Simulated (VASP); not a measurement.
A convergence study with VASP on MoS₂ (atoms displaced from the space group 194 structure): a few settings are varied, all else stays as given below, so the limit is that of these other settings. The cell's lengths are 1 % over those of the tabulated start and one atom is moved, so it is off equilibrium.

```xyz
6
Lattice="1.5958 -2.7640 0.0000 1.5958 2.7640 0.0000 0.0000 0.0000 12.4230" Properties=species:S:1:pos:R:3 pbc="T T T"
Mo     1.5958     0.9213     3.1057
Mo     1.5958    -0.9213     9.3172
S      1.5958     0.9213    10.9198
S      1.5958    -0.9213     4.7083
S      1.5958    -0.9213     1.5032
S      1.6564     0.9213     7.7147
```

All values below come from PBEsol GGA, VASP's PBE PAW potentials (set 64) (plane waves; VASP). The last row used: ADDGRID = .TRUE., 500 eV cut-off, 9×9×2 Γ-centred mesh, Gaussian smearing of 0.050 eV, potentials Mo_sv S.

Gaps are read on the run's mesh, which can miss a band edge.

| setting | E (eV/atom) | pressure (GPa) | largest force (eV/Å) | gap on the mesh (eV) | plane waves |
|---|---|---|---|---|---|
| ADDGRID = unset, ENCUT = 200, PREC = Low | -7.6557 | -35.93 | 1.213 | 0.938 | 724 |
| ADDGRID = unset, ENCUT = 200, PREC = Normal | -7.6558 | -35.95 | 1.211 | 0.937 | 724 |
| ADDGRID = .TRUE., ENCUT = 200, PREC = Normal | -7.6558 | -35.96 | 1.212 | 0.937 | 724 |
| ADDGRID = .TRUE., ENCUT = 200, PREC = Accurate | -7.6561 | -35.93 | 1.210 | 0.937 | 724 |
| ADDGRID = unset, ENCUT = 300, PREC = Low | -7.7839 | … | … | 0.922 | 1327 |
| ADDGRID = unset, ENCUT = 300, PREC = Normal | -7.7840 | -8.40 | 1.155 | 0.922 | 1327 |
| ADDGRID = .TRUE., ENCUT = 300, PREC = Normal | -7.7840 | -8.40 | 1.155 | 0.922 | 1327 |
| ADDGRID = .TRUE., ENCUT = 300, PREC = Accurate | -7.7839 | -8.41 | 1.155 | 0.922 | 1327 |
| ADDGRID = unset, ENCUT = 400, PREC = Low | -7.7844 | -8.27 | 1.161 | 0.921 | 2012 |
| ADDGRID = unset, ENCUT = 400, PREC = Normal | -7.7845 | -8.31 | 1.160 | 0.921 | 2012 |
| ADDGRID = .TRUE., ENCUT = 400, PREC = Normal | -7.7845 | -8.30 | 1.160 | 0.921 | 2012 |
| ADDGRID = .TRUE., ENCUT = 400, PREC = Accurate | -7.7845 | -8.30 | 1.160 | 0.921 | 2012 |
| ADDGRID = unset, ENCUT = 500, PREC = Low | … | -8.07 | 1.162 | 0.921 | 2812 |
| ADDGRID = unset, ENCUT = 500, PREC = Normal | -7.7850 | -8.07 | 1.162 | 0.921 | 2812 |
| ADDGRID = .TRUE., ENCUT = 500, PREC = Normal | -7.7849 | -8.07 | 1.162 | 0.921 | 2812 |
| ADDGRID = .TRUE., ENCUT = 500, PREC = Accurate | -7.7849 | -8.07 | 1.162 | 0.921 | 2812 |

**Question.** Some entries are withheld; supply them.

**Answer.** 
- ADDGRID = unset, ENCUT = 300, PREC = Low, pressure (GPa): -8.37
- ADDGRID = unset, ENCUT = 300, PREC = Low, largest force (eV/Å): 1.156
- ADDGRID = unset, ENCUT = 500, PREC = Low, E (eV/atom): -7.7848

Left out are rungs that failed or repeat a setting and relaxations that didn't move; long series are thinned to 24 rows.

The compound is MoS2 in the 2H layered structure. The cell was not relaxed at this level, it is distorted from the ideal structure.
